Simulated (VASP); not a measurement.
# Fe3Ge with SCAN: from relaxation to properties, part 7 of 8

Wanted: the relaxed cell of Fe3Ge and its properties. The start is a cell from a database of measured crystal structures.

VASP 6.6.1, plane waves and PAW; the level of theory is named at each step.

Still holding for the runs below: The magnetic state follows from one typed start and may not be the lowest. The k-mesh is coarse for a metal.

So far. Step 14 (Volume scan with SCAN, volume scale 1.06): The pressure falls from -6.22 to -8.59 GPa. The parabola predicted -9.21 GPa, -0.61 GPa off. Step 16 (Fit for SCAN): The fitted volume lies -0.16 % from the relaxed one. The atoms bear forces along the scan, since they were held; freeing them would lower the modulus. The relaxed cell has a = 5.124, c = 4.198 Å (conventional setting).

### 17. Field gradients at the nuclei (SCAN)

This step: SCAN, spin-polarised from a ferromagnetic start; plane waves and PAW (Fe, Ge_d) (VASP 6.6.1).

Field gradients probe how far the charge around each nucleus departs from cubic symmetry; LASPH keeps the non-spherical terms inside the spheres.

Contents of INCAR:

```
SYSTEM = Fe3Ge
PREC = Accurate
ENCUT = 410
EDIFF = 1E-07
NELM = 100
ISMEAR = 1
SIGMA = 0.2
LREAL = .FALSE.
ALGO = Normal
METAGGA = SCAN
LASPH = .TRUE.
NBANDS = 60
ISPIN = 2
MAGMOM = 2.517 2.517 2.517 2.517 2.517 2.517 -0.132 -0.132
LMAXMIX = 4
LORBIT = 11
LWAVE = .FALSE.
LCHARG = .FALSE.
KPAR = 4
LEFG = .TRUE.
```

Contents of POSCAR:

```
Fe3Ge
1.0
    5.1242062926      0.0000000000      0.0000000000
   -2.5621031463      4.4376928237      0.0000000000
    0.0000000000      0.0000000000      4.1980405862
Fe Ge
6 2
Direct
    0.8388153241      0.6776306482      0.2500000000
    0.1611846759      0.8388153241      0.7500000000
    0.3223693518      0.1611846759      0.2500000000
    0.1611846759      0.3223693518      0.7500000000
    0.8388153241      0.1611846759      0.2500000000
    0.6776306482      0.8388153241      0.7500000000
    0.3333333333      0.6666666667      0.2500000000
    0.6666666667      0.3333333333      0.7500000000
```

Contents of KPOINTS:

```
Automatic mesh
0
Gamma
5 5 5
0 0 0
```

Potentials, in the order of the species: Fe and Ge_d (PBE family, release 64).

Command:

```
$ mpirun -np 4 vasp_std
```

Output:

```text
[... set-up lines as in an earlier step ...]
 entering main loop
       N       E                     dE             d eps       ncg     rms          rms(c)
[... 15 cycles as in an earlier step ...]
DAV:  16    -0.147753601178E+03    0.12547E-03   -0.79072E-06  3868   0.198E-02    0.356E-03
DAV:  17    -0.147753646384E+03   -0.45205E-04   -0.18662E-06  3788   0.895E-03    0.108E-03
DAV:  18    -0.147753650388E+03   -0.40042E-05   -0.56972E-07  3476   0.426E-03    0.699E-04
DAV:  19    -0.147753658565E+03   -0.81772E-05   -0.42718E-07  3040   0.312E-03    0.610E-04
DAV:  20    -0.147753656510E+03    0.20554E-05   -0.13300E-07  2768   0.198E-03    0.210E-04
DAV:  21    -0.147753656522E+03   -0.12360E-07   -0.65347E-08  2440   0.119E-03
ion   1
     0.0000000     0.0000000    -0.0000000     1.1402505     0.0000000    -1.0685601
     0.0000445     0.0000000    -0.0000000     1.1402505     0.0000000    -1.0685601
     0.0000605     0.0000000    -0.0000000     1.1402505     0.0000000    -1.0685601
     0.0000823     0.0000000    -0.0000000     1.1402505     0.0000000    -1.0685601
     0.0001120     0.0000000    -0.0000000     1.1402504     0.0000000    -1.0685601

     0.0000000     0.0000000    -0.0000000     9.0132371     0.0000000   -16.9354322
     0.0000445     0.0000000    -0.0000000     9.0131908     0.0000000   -16.9352833
     0.0000605     0.0000000    -0.0000000     9.0131664     0.0000000   -16.9352051
     0.0000823     0.0000000    -0.0000000     9.0131278     0.0000000   -16.9350818
     0.0001120     0.0000000    -0.0000000     9.0130674     0.0000000   -16.9348888

ion   2
     0.0000000    -0.9254002     0.0000000     1.1402505     0.0000000     0.5342800
     0.0000445    -0.9254002     0.0000000     1.1402505     0.0000000     0.5342800
     0.0000605    -0.9254002     0.0000000     1.1402505     0.0000000     0.5342800
     0.0000823    -0.9254002     0.0000000     1.1402505     0.0000000     0.5342800
     0.0001120    -0.9254002     0.0000000     1.1402504     0.0000000     0.5342800

     0.0000000   -14.6665145     0.0000000     9.0132371     0.0000000     8.4677161
     0.0000445   -14.6663855     0.0000000     9.0131908     0.0000000     8.4676416
     0.0000605   -14.6663178     0.0000000     9.0131664     0.0000000     8.4676025
     0.0000823   -14.6662111     0.0000000     9.0131278     0.0000000     8.4675409
     0.0001120   -14.6660439     0.0000000     9.0130674     0.0000000     8.4674444

ion   3
     0.0000000     0.9254002    -0.0000000     1.1402505     0.0000000     0.5342800
     0.0000445     0.9254002    -0.0000000     1.1402505     0.0000000     0.5342800
     0.0000605     0.9254002    -0.0000000     1.1402505     0.0000000     0.5342800
     0.0000823     0.9254002    -0.0000000     1.1402505     0.0000000     0.5342800
     0.0001120     0.9254002    -0.0000000     1.1402504     0.0000000     0.5342800

     0.0000000    14.6665145    -0.0000000     9.0132371     0.0000000     8.4677161
     0.0000445    14.6663855    -0.0000000     9.0131908     0.0000000     8.4676416
     0.0000605    14.6663178    -0.0000000     9.0131664     0.0000000     8.4676025
     0.0000823    14.6662111    -0.0000000     9.0131278     0.0000000     8.4675409
     0.0001120    14.6660439    -0.0000000     9.0130674     0.0000000     8.4674444

ion   4
     0.0000000     0.0000000     0.0000000     1.1402505     0.0000000    -1.0685601
     0.0000445     0.0000000     0.0000000     1.1402505     0.0000000    -1.0685601
     0.0000605     0.0000000     0.0000000     1.1402505     0.0000000    -1.0685601
     0.0000823     0.0000000     0.0000000     1.1402505     0.0000000    -1.0685601
     0.0001120     0.0000000     0.0000000     1.1402504     0.0000000    -1.0685601

     0.0000000     0.0000000     0.0000000     9.0132371     0.0000000   -16.9354322
     0.0000445     0.0000000     0.0000000     9.0131908     0.0000000   -16.9352833
     0.0000605     0.0000000     0.0000000     9.0131664     0.0000000   -16.9352051
     0.0000823     0.0000000     0.0000000     9.0131278     0.0000000   -16.9350818
     0.0001120     0.0000000     0.0000000     9.0130674     0.0000000   -16.9348888

ion   5
     0.0000000    -0.9254002     0.0000000     1.1402505     0.0000000     0.5342800
     0.0000445    -0.9254002     0.0000000     1.1402505     0.0000000     0.5342800
     0.0000605    -0.9254002     0.0000000     1.1402505     0.0000000     0.5342800
     0.0000823    -0.9254002     0.0000000     1.1402505     0.0000000     0.5342800
     0.0001120    -0.9254002     0.0000000     1.1402504     0.0000000     0.5342800

     0.0000000   -14.6665145     0.0000000     9.0132371     0.0000000     8.4677161
     0.0000445   -14.6663855     0.0000000     9.0131908     0.0000000     8.4676416
     0.0000605   -14.6663178     0.0000000     9.0131664     0.0000000     8.4676025
     0.0000823   -14.6662111     0.0000000     9.0131278     0.0000000     8.4675409
     0.0001120   -14.6660439     0.0000000     9.0130674     0.0000000     8.4674444

ion   6
     0.0000000     0.9254002    -0.0000000     1.1402505     0.0000000     0.5342800
     0.0000445     0.9254002    -0.0000000     1.1402505     0.0000000     0.5342800
     0.0000605     0.9254002    -0.0000000     1.1402505     0.0000000     0.5342800
     0.0000823     0.9254002    -0.0000000     1.1402505     0.0000000     0.5342800
     0.0001120     0.9254002    -0.0000000     1.1402504     0.0000000     0.5342800

     0.0000000    14.6665145    -0.0000000     9.0132371     0.0000000     8.4677161
     0.0000445    14.6663855    -0.0000000     9.0131908     0.0000000     8.4676416
     0.0000605    14.6663178    -0.0000000     9.0131664     0.0000000     8.4676025
     0.0000823    14.6662111    -0.0000000     9.0131278     0.0000000     8.4675409
     0.0001120    14.6660439    -0.0000000     9.0130674     0.0000000     8.4674444

ion   7
     0.0000000    -0.0000000    -0.0000000    -0.0209073     0.0000000    -0.0000000
     0.0000487    -0.0000000    -0.0000000    -0.0209073     0.0000000    -0.0000000
     0.0000636    -0.0000000    -0.0000000    -0.0209073     0.0000000    -0.0000000
     0.0000831    -0.0000000    -0.0000000    -0.0209073     0.0000000    -0.0000000
     0.0001085    -0.0000000    -0.0000000    -0.0209073     0.0000000    -0.0000000

     0.0000000     0.0000000    -0.0000000     3.3937072     0.0000000    -0.0000001
     0.0000487     0.0000000    -0.0000000     3.3935842     0.0000000    -0.0000001
     0.0000636     0.0000000    -0.0000000     3.3935280     0.0000000    -0.0000001
     0.0000831     0.0000000    -0.0000000     3.3934440     0.0000000    -0.0000001
     0.0001085     0.0000000    -0.0000000     3.3933189     0.0000000    -0.0000001

ion   8
     0.0000000     0.0000000    -0.0000000    -0.0209073    -0.0000000    -0.0000000
     0.0000487     0.0000000    -0.0000000    -0.0209073    -0.0000000    -0.0000000
     0.0000636     0.0000000    -0.0000000    -0.0209073    -0.0000000    -0.0000000
     0.0000831     0.0000000    -0.0000000    -0.0209073    -0.0000000    -0.0000000
     0.0001085     0.0000000    -0.0000000    -0.0209073    -0.0000000    -0.0000000

     0.0000000     0.0000000    -0.0000000     3.3937072    -0.0000000    -0.0000001
     0.0000487     0.0000000    -0.0000000     3.3935842    -0.0000000    -0.0000001
     0.0000636     0.0000000    -0.0000000     3.3935280    -0.0000000    -0.0000001
     0.0000831     0.0000000    -0.0000000     3.3934440    -0.0000000    -0.0000001
     0.0001085     0.0000000    -0.0000000     3.3933189    -0.0000000    -0.0000001

   1 F= -.14775366E+03 E0= -.14775486E+03  d E =0.361624E-02  mag=    14.7568
```

Run time: 2.5 min. Hardware: 4 MPI ranks of Intel Xeon Platinum 8259CL at 2.50GHz (Skylake/Cascade Lake), shared host; peak memory 1.1 GiB.

From OUTCAR (step 17):

```text
   NELECT =      76.0000    total number of electrons

 E-fermi :   7.4580

 k-point     4 :       0.2000    0.2000    0.0000
  band No.  band energies     occupation
    ...
     40       5.5253      1.00000
     41       6.0031      1.00000
     42       6.1272      1.00000
     43       6.3084      1.00000
     44       7.3510      0.88893
     45       7.6428     -0.01527
     46       7.7387     -0.03166
     47       9.5472     -0.00000
     48       9.5942     -0.00000
     49      10.0522     -0.00000
    ...

  Total       -0.0105181     -0.0105181      0.0128959      0.0000000     -0.0000000      0.0000000
  in kB       -0.1765301     -0.1765301      0.2164368      0.0000000     -0.0000000      0.0000000
  external PRESSURE =      -0.0455411 kB  Pullay stress =       0.0000000 kB

 POSITION                                       TOTAL-FORCE (eV/Angst)
 -----------------------------------------------------------------------------------
      2.56210      3.00712      1.04951        -0.000000     -0.008793     -0.000000
     -1.32319      3.72240      3.14853         0.007615     -0.004396     -0.000000
      1.23892      0.71529      1.04951         0.007615      0.004396     -0.000000
      0.00000      1.43058      3.14853         0.000000      0.008793      0.000000
      3.88529      0.71529      1.04951        -0.007615      0.004396     -0.000000
      1.32319      3.72240      3.14853        -0.007615     -0.004396      0.000000
     -0.00000      2.95846      1.04951        -0.000000      0.000000      0.000000
      2.56210      1.47923      3.14853         0.000000      0.000000     -0.000000
 -----------------------------------------------------------------------------------
    total drift:                               -0.000000      0.000000      0.000000

  FREE ENERGIE OF THE ION-ELECTRON SYSTEM (eV)
  ---------------------------------------------------
  free  energy   TOTEN  =      -147.7536565220 eV

  energy  without entropy=     -147.7572727597  energy(sigma->0) =     -147.75486193

 Electric field gradients after diagonalization (V/A^2)
 (convention: |V_zz| > |V_xx| > |V_yy|)
----------------------------------------------------------------------
 ion       V_xx      V_yy      V_zz     asymmetry (V_yy - V_xx)/ V_zz
----------------------------------------------------------------------
   1     -13.078   -11.368    24.446       0.070
   2     -13.081   -11.370    24.451       0.070
   3     -13.078   -11.368    24.446       0.070
   4     -13.078   -11.368    24.446       0.070
   5     -13.081   -11.370    24.451       0.070
   6     -13.078   -11.368    24.446       0.070
   7       2.249     2.242    -4.491       0.002
   8       2.249     2.242    -4.491       0.002
----------------------------------------------------------------------

[... 23 parts as in an earlier step ...]

[... 1 further part left out ...]
```

This step gave:

```
SCF cycles                                        : 21
free energy (TOTEN)                               : -147.7537 eV
energy at zero smearing                           : -147.7549 eV
Fermi energy                                      : 7.458 eV
pressure                                          : -0.004554 GPa
moment of the cell, from the last line of the log : 14.76 μB
```

Spin moment in the PAW sphere by atom:

```csv
atom,spin moment in the PAW sphere (μB)
Fe1,2.52
Fe2,2.52
Fe3,2.52
Fe4,2.52
Fe5,2.52
Fe6,2.52
Ge7,-0.13
Ge8,-0.13
```

Electric field gradients, by row:

```csv
atom,Vxx (V/Å²),Vyy (V/Å²),Vzz (V/Å²),asymmetry
Fe1,-13.08,-11.37,24.45,0.07
Fe2,-13.08,-11.37,24.45,0.07
Fe3,-13.08,-11.37,24.45,0.07
Fe4,-13.08,-11.37,24.45,0.07
Fe5,-13.08,-11.37,24.45,0.07
Fe6,-13.08,-11.37,24.45,0.07
Ge7,2.249,2.242,-4.491,0.002
Ge8,2.249,2.242,-4.491,0.002
```

The largest gradient, 24.45 V/Å², sits on Fe2 and like sites; the stable nuclei of Fe have no quadrupole moment in their ground state, so NMR and NQR don't see it.

[end of part 7 of 8]

[Lines on the potential files, build, host, timing and source positions are cut from VASP's logs without a mark.]

[Logs are printed without paths, hosts, clocks, repeated set-up lines and the standing remarks that a program may print on its own settings, such as how far it seeks lower states.]

[Hosts, paths, dates, database ids (printed as entryN), source tags and the programs' standing remarks are cut or masked in the printed files.]

[A measured line is paired with the nearest computed mode of its activity, which favours agreement.]

[In band tables of VASP the shares of atoms and orbitals are scaled to a sum of 1 inside the atoms' spheres.]
